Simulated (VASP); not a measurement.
OSZICAR of a VASP run on SrTe (space group Fm-3m):

**OSZICAR**
```
       N       E                     dE             d eps       ncg     rms          rms(c)
DAV:   1     0.550468557433E+02    0.55047E+02   -0.53451E+03   384   0.767E+02
DAV:   2    -0.556994330211E+01   -0.60617E+02   -0.57167E+02   468   0.168E+02
DAV:   3    -0.884719885770E+01   -0.32773E+01   -0.32633E+01   548   0.361E+01
DAV:   4    -0.894324351480E+01   -0.96045E-01   -0.95989E-01   564   0.615E+00
DAV:   5    -0.894503854263E+01   -0.17950E-02   -0.17948E-02   524   0.809E-01    0.160E+01
DAV:   6    -0.883960751571E+01    0.10543E+00   -0.18194E-01   460   0.241E+00    0.958E+00
DAV:   7    -0.883266965968E+01    0.69379E-02   -0.19650E-01   528   0.279E+00    0.866E-01
DAV:   8    -0.883066308040E+01    0.20066E-02   -0.24526E-02   476   0.760E-01    0.261E-01
DAV:   9    -0.883083680412E+01   -0.17372E-03   -0.88694E-04   496   0.224E-01    0.800E-02
DAV:  10    -0.883091932039E+01   -0.82516E-04   -0.82758E-05   508   0.633E-02    0.176E-02
DAV:  11    -0.883093134401E+01   -0.12024E-04   -0.11049E-05   480   0.245E-02    0.196E-02
DAV:  12    -0.883093102911E+01    0.31490E-06   -0.66031E-07   364   0.446E-03
   1 F= -.88309310E+01 E0= -.88309310E+01  d E =-.239478E-12
```

**Question.** Which electronic solver shows in the log?

**Answer.** It is blocked Davidson (ALGO = Normal, or the opening steps of other solvers). The INCAR had ALGO = Normal.

**Question.** Can the final energy be trusted as converged?

**Answer.** Self-consistency was reached. It stopped with EDIFF = 1E-6, NELM = 100 (PBEsol GGA, plane waves, VASP's PBE PAW potentials (set 64)).

The structure is a typed SrTe crystal (Fm-3m). The cell was not relaxed at this level.
